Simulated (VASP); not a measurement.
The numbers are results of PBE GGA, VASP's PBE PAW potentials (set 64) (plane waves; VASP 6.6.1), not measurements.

A VASP calculation is set up with these files.

INCAR:
```
! general
SYSTEM  = BaF2
PREC    = Accurate
ENCUT   = 620
LREAL   = .FALSE.
LASPH   = .TRUE.

! electronic loop
EDIFF   = 1E-6
NELM    = 100
ALGO    = Normal
LMAXMIX = 4

! smearing
ISMEAR  = 0
SIGMA   = 0.05

! functional
GGA     = PE

! ions
IBRION  = 2
NSW     = 40
ISIF    = 3
EDIFFG  = -0.02
PSTRESS = 450

! output
LWAVE   = .FALSE.
LCHARG  = .FALSE.
```

KPOINTS:
```
Automatic mesh
0
Gamma
7 7 7
0 0 0
```

POSCAR:
```
BaF2
1.0
  0.0000000000   2.7900593596   2.7900593596
  2.7900593596   0.0000000000   2.7900593596
  2.7900593596   2.7900593596   0.0000000000
Ba F
1 2
Cart
  2.7900593596   0.0000000000   2.7900593596
  1.3950296798   1.3950296798   1.3950296798
  4.1850890394   4.1850890394   4.1850890394
```

POTCAR, in this order: Ba_sv F (PBE.64 set). Program: vasp_std.

Problem. Estimate the energy per atom (σ→0), without the pressure–volume term.

Solution. 
The energy per atom (σ→0) is -5.084 eV/atom. The pressure is 44.90 GPa, close to the target set by PSTRESS.

File OSZICAR:
```
...
DAV:   7    -0.152316879368E+02   -0.15400E-01   -0.47578E-01   832   0.618E+00    0.437E+00
DAV:   8    -0.152465877416E+02   -0.14900E-01   -0.68717E-02   640   0.305E+00    0.427E-01
DAV:   9    -0.152497024071E+02   -0.31147E-02   -0.28757E-02   696   0.151E+00    0.155E-01
DAV:  10    -0.152514783263E+02   -0.17759E-02   -0.33890E-03   640   0.552E-01    0.115E-01
DAV:  11    -0.152515986885E+02   -0.12036E-03   -0.22693E-04   840   0.134E-01    0.143E-02
DAV:  12    -0.152516056570E+02   -0.69685E-05   -0.11889E-05   768   0.295E-02    0.496E-03
DAV:  13    -0.152516063682E+02   -0.71114E-06   -0.31004E-06   680   0.166E-02
   1 F= -.30512573E+01 E0= -.30512573E+01  d E =-.305126E+01
```

The compound is BaF2 in the fluorite structure. It was relaxed first under an external pressure of 45 GPa. Symmetry holds the fluorite structure here; real BaF2 takes denser structures at such pressures. With PSTRESS set, F and E0 in the last line of OSZICAR include the pressure–volume term, so they are enthalpies.
